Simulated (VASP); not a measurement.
```
AlNi3
1.0
    3.50179     0.00000     0.00000
    0.00000     3.50588     0.00000
    0.00000     0.00000     3.61969
Al Ni
1 3
Cartesian
  0.00000   0.00000   0.00000
  0.00000   1.75294   1.80985
  1.75090   0.00000   1.80985
  1.83201   1.75294   0.00000
```
Starting moments (μB, in the order of the record's atoms Al Ni Ni Ni): 0.0 0.5 0.5 0.5.

The base run (VASP): PBE GGA, plane waves, VASP's PBE PAW potentials (set 64). Settings: 400 eV cut-off, 8×8×8 Γ-centred mesh, first-order Methfessel-Paxton smearing of 0.10 eV, potentials Al Ni.

One setting is varied; ΔE counts from the base run. The base run took about 60 core-seconds. Times come from single runs on busy shared machines, so they are rough: good to a factor of about 2.

Pressures at a finite cut-off, here 400 eV, hold a Pulay part, which wasn't tested here. They also scatter between runs that end at the same energy, and these small differences are numerical noise, not an effect of the setting.

The starts from zero moments and from 0.1 μB on each Ni end at the energy of the run without spin, 4.6 meV/atom above the magnetic state that the base run finds. They missed the lower state.

```json
[
 {"setting": "ISPIN = 1, the spin start removed", "cost over the base run": "about 1/2", "electronic steps": "16", "bands": "20", "ΔE (meV/atom)": "4.6", "pressure (GPa)": "3.68"},
 {"setting": "NUPDOWN = 2", "cost over the base run": "within a factor of 2", "electronic steps": "16", "bands": "21", "ΔE (meV/atom)": "99.1", "pressure (GPa)": "7.04"},
 {"setting": "MAGMOM = 0 0 0 0", "cost over the base run": "within a factor of 2", "electronic steps": "16", "bands": "20", "ΔE (meV/atom)": "4.6", "pressure (GPa)": "3.76"},
 {"setting": "MAGMOM = 0.0 0.5 -0.5 0.5", "cost over the base run": "within a factor of 2", "electronic steps": "17", "bands": "20", "ΔE (meV/atom)": "0.0", "pressure (GPa)": "4.01"},
 {"setting": "NUPDOWN = 1", "cost over the base run": "within a factor of 2", "electronic steps": "16", "bands": "21", "ΔE (meV/atom)": "5.7", "pressure (GPa)": "4.33"},
 {"setting": "base run", "cost over the base run": "reference", "electronic steps": "16", "bands": "21", "ΔE (meV/atom)": "0.0", "pressure (GPa)": "4.09"},
 {"setting": "MAGMOM = 0.0 0.1 0.1 0.1", "cost over the base run": "within a factor of 2", "electronic steps": "19", "bands": "20", "ΔE (meV/atom)": "4.6", "pressure (GPa)": "3.79"},
 {"setting": "MAGMOM = 0.0 2.5 2.5 2.5", "cost over the base run": "within a factor of 2", "electronic steps": "16", "bands": "24", "ΔE (meV/atom)": "0.0", "pressure (GPa)": "4.01"},
 {"setting": "NUPDOWN = 0", "cost over the base run": "within a factor of 2", "electronic steps": "17", "bands": "21", "ΔE (meV/atom)": "4.6", "pressure (GPa)": "3.74"}
]
```

Left out are runs that failed, have no time on record or changed the cell.

The compound is Ni3Al in the L1_2 structure. The cell was not relaxed at this level, it is distorted from the ideal structure.
